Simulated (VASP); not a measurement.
# SbAs in VASP: single point with PBEsol

Aim: the single point of SbAs with PBEsol.

Program: VASP 6.6.1. These are calculated values, not measurements. Logs are shortened: lines on timing, memory, paths and dates and some standing lists are left out, and cuts for length are marked.

### 1 The cell of the first run

The cell holds a slab with vacuum, 2 atoms: a = 3.773 Å, b = 3.773 Å, c = 26.200 Å, α = 90.00°, β = 90.00°, γ = 120.00°.

### 2 Single point, PBEsol

INCAR

```
  ALGO = Normal
  DIPOL = 0.5 0.5 0.500
  EDIFF = 1E-7
  ENCUT = 520
  GGA = PS
  IDIPOL = 3
  ISIF = 2
  ISMEAR = 0
  LASPH = True
  LCHARG = False
  LDIPOL = True
  LREAL = False
  LUSENCCL = False
  LWAVE = False
  NBANDS = 12
  NELM = 60
  PREC = Accurate
  SIGMA = 0.01
```

KPOINTS

```
k-points
0
Gamma
  6 6 1
```

POSCAR

```
SbAs
1.0
    3.7728062046      0.0000000000      0.0000000000
   -1.8864031023      3.2673460168      0.0000000000
    0.0000000000      0.0000000000     26.2000000000
As Sb
1 1
Direct
    0.3333333333      0.6666666667      0.5288420073
    0.6666666667      0.3333333333      0.4711579927
```

Potentials or basis: VASP PAW PBE potentials, release 64 (As, Sb).

Launch:

```sh
> cat potpaw_PBE.64/As/POTCAR potpaw_PBE.64/Sb/POTCAR > POTCAR
> mpirun -np 1 vasp_std > vasp.out
```

OUTCAR:

```text
EDIFF = 1E-7
   ENCUT = 520
   GGA = PS
   ISIF = 2
   ISMEAR = 0
   LASPH = True
   LREAL = False
   NELM = 60
   PREC = Accurate

 ion  position               nearest neighbor table
   1  0.333  0.667  0.529-   2 2.65   2 2.65   2 2.65
   2  0.667  0.333  0.471-   1 2.65   1 2.65   1 2.65

  LATTYP: Found a hexagonal cell.
 ALAT       =     3.7728062046
 C/A-ratio  =     6.9444330239

  Lattice vectors:

 A1 = (   3.7728062046,   0.0000000000,   0.0000000000)
 A2 = (  -1.8864031023,   3.2673460168,   0.0000000000)
 A3 = (   0.0000000000,   0.0000000000,  26.2000000000)

Analysis of symmetry for initial positions (statically):
=====================================================================
 Subroutine PRICEL returns:
 Original cell was already a primitive cell.

 Routine SETGRP: Setting up the symmetry group for a
 hexagonal supercell.

 Subroutine GETGRP returns: Found  6 space group operations
 (whereof  6 operations were pure point group operations)
 out of a pool of 24 trial point group operations.

The static configuration has the point symmetry C_3v.

Analysis of symmetry for dynamics (positions and initial velocities):
=====================================================================
 Subroutine PRICEL returns:
 Original cell was already a primitive cell.

 Routine SETGRP: Setting up the symmetry group for a
 hexagonal supercell.

 Subroutine GETGRP returns: Found  6 space group operations
 (whereof  6 operations were pure point group operations)
 out of a pool of 24 trial point group operations.

The dynamic configuration has the point symmetry C_3v.

 Subroutine INISYM returns: Found  6 space group operations
 (whereof  6 operations are pure point group operations),
 and found     1 'primitive' translations

----------------------------------------------------------------------------------------

                                     Primitive cell

  volume of cell :     322.9691

  direct lattice vectors                    reciprocal lattice vectors
     3.772806205  0.000000000  0.000000000     0.265054696  0.153029400 -0.000000000
    -1.886403102  3.267346017  0.000000000     0.000000000  0.306058800  0.000000000
     0.000000000  0.000000000 26.200000000     0.000000000 -0.000000000  0.038167939

  length of vectors
     3.772806205  3.772806205 26.200000000     0.306058800  0.306058800  0.038167939

  position of ions in fractional coordinates (direct lattice)
     0.333333333  0.666666667  0.528842007
     0.666666667  0.333333333  0.471157993

[... 75 lines left out ...]
   IALGO  =     38    algorithm
   IMIX   =      4    mixing-type and parameters
     AMIX     =   0.40;   BMIX     =  1.00
     AMIX_MAG =   1.60;   BMIX_MAG =  1.00
  volume/ion in A,a.u.               =     161.48      1089.75
  Fermi-wavevector in a.u.,A,eV,Ry     =   0.514069  0.971449  3.595566  0.264267
  Thomas-Fermi vector in A             =   1.528849
   LORBIT       =      0    0 simple, 1 ext, 2 COOP (PROOUT), +10 PAW based schemes
   GGA     = PS    functional components
   LHFCALC =     F    Hartree Fock is set to
   AEXX    =    0.0000 exact exchange contribution
   IVDW    =     0    specifies the selected vdW correction
   LEPSILON=     F    determine dielectric tensor
   LRPA    =     F    only Hartree local field effects (RPA)
 non-spin polarized calculation
 Gauss-broadening in eV      SIGMA  =   0.01
  energy-cutoff  :      520.00
  volume of cell :      322.97
 maximum number of plane-waves:      8739
 NGX is ok and might be reduce to    28
   NGX = 13   NGY = 13   NGZ = 97

 dipolmoment           0.000000      0.000000     -0.000002 electrons x Angstroem

 number of electron      10.0000000 magnetization

 dipolmoment           0.000000      0.000000      0.020888 electrons x Angstroem

 Free energy of the ion-electron system (eV)
  ---------------------------------------------------
  ext. energy  EPLUGINS =         0.00000000
  ---------------------------------------------------
  free energy    TOTEN  =        -9.34176920 eV

  energy without entropy =       -9.34176920  energy(sigma->0) =       -9.34176920

 E-fermi :  -3.2806     XC(G=0):  -2.0631

 val. band max:       -3.3444039545   @ k =   0.0000   0.0000   0.0000
 cond. band min:      -2.0317323941   @ k =   0.3333   0.0000   0.0000
 fundamental gap:      1.3126715605
 Fermi energy:        -3.2805660789

 k-point     1 :       0.0000    0.0000    0.0000
  band No.  band energies     occupation
      1     -16.1649      2.00000
      2     -10.2492      2.00000
      3      -4.1526      2.00000
      4      -3.3444      2.00000
      5      -3.3444      2.00000
      6      -1.4757      0.00000
      7       0.0472      0.00000
      8       0.0472      0.00000
      9       1.1431      0.00000
     10       1.5602      0.00000
     11       1.8965      0.00000
     12       2.2432      0.00000
[... 76 lines left out ...]
 k-point     7 :       0.3333    0.3333    0.0000
  band No.  band energies     occupation
      1     -13.4095      2.00000
      2     -12.0009      2.00000
      3      -7.5905      2.00000
      4      -5.5856      2.00000
      5      -5.1738      2.00000
      6      -1.8621      0.00000
      7       0.3327      0.00000
      8       1.0901      0.00000
      9       3.9456      0.00000
     10       4.7027      0.00000
     11       4.9938      0.00000
     12       5.1815      0.00000

------------------------ aborting loop because EDIFF is reached ----------------------------------------

 vacuum level on the upper side and lower side of the slab       (xc-potential included)         0.137        -0.162

  FORCE on cell =-STRESS in cart. coord.  units (eV):
  Direction    XX          YY          ZZ          XY          YZ          ZX
  --------------------------------------------------------------------------------------
  -------------------------------------------------------------------------------------
  Total        0.4716900      0.4716900      0.2166867      0.0000000      0.0000000      0.0000000
  in kB        2.3399486      2.3399486      1.0749345      0.0000000      0.0000000      0.0000000
  external PRESSURE =       1.9182772 kB  Pullay stress =       0.0000000 kB

 VOLUME and BASIS-vectors are now :
 -----------------------------------------------------------------------------
  energy-cutoff  :      520.00
  volume of cell :      322.97
      direct lattice vectors                 reciprocal lattice vectors
     3.772806205  0.000000000  0.000000000     0.265054696  0.153029400 -0.000000000
    -1.886403102  3.267346017  0.000000000     0.000000000  0.306058800  0.000000000
     0.000000000  0.000000000 26.200000000     0.000000000 -0.000000000  0.038167939

 POSITION                                       TOTAL-FORCE (eV/Angst)
 -----------------------------------------------------------------------------------
     -0.00000      2.17823     13.85566        -0.000000     -0.000000      0.144356
      1.88640      1.08912     12.34434         0.000000      0.000000     -0.144356
 -----------------------------------------------------------------------------------
    total drift:                                0.000000      0.000000     -0.000085

  FREE ENERGIE OF THE ION-ELECTRON SYSTEM (eV)
  ---------------------------------------------------
  free  energy   TOTEN  =        -9.3417692002 eV

  energy  without entropy=       -9.3417692002  energy(sigma->0) =       -9.34176920

 vacuum level on the upper side and lower side of the slab         1.841         1.540
```

OSZICAR:

```text
N       E                     dE             d eps       ncg     rms          rms(c)
DAV:   1     0.587004605966E+02    0.58700E+02   -0.26117E+03   168   0.515E+02
DAV:   2    -0.317363924774E+01   -0.61874E+02   -0.54628E+02   276   0.892E+01
DAV:   3    -0.935718005986E+01   -0.61835E+01   -0.61702E+01   260   0.352E+01
[... 16 lines left out ...]
DAV:  20    -0.934176768559E+01   -0.22202E-05   -0.60164E-08   196   0.544E-04    0.298E-04
DAV:  21    -0.934176882561E+01   -0.11400E-05   -0.25224E-08   228   0.388E-04    0.788E-05
DAV:  22    -0.934176904246E+01   -0.21685E-06   -0.23337E-09   196   0.134E-04    0.435E-05
DAV:  23    -0.934176918858E+01   -0.14612E-06   -0.35149E-09   208   0.113E-04    0.313E-05
DAV:  24    -0.934176920025E+01   -0.11670E-07   -0.88006E-11   164   0.267E-05
   1 F= -.93417692E+01 E0= -.93417692E+01  d E =-.627215E-21
```

It took 13 s on 1 × NVIDIA H100 80GB with 1 thread of AMD EPYC 7R13 (Zen 3), shared host; peak memory 1.4 GiB.

What came out:

```
Free energy            : -9.3418 eV
Largest force          : 0.144 eV/Å
Band gap on the k mesh : 1.31 eV (least direct gap 1.87 eV)
```

Forces in eV/Å, atoms in the order of the input:
```
As   0.000  0.000  0.144
Sb   0.000  0.000 -0.144
```

Caveat: the PAW data sets were made with another functional, which shifts forces and pressure a little; spin-orbit coupling is left out, which moves the levels of the heavy elements.
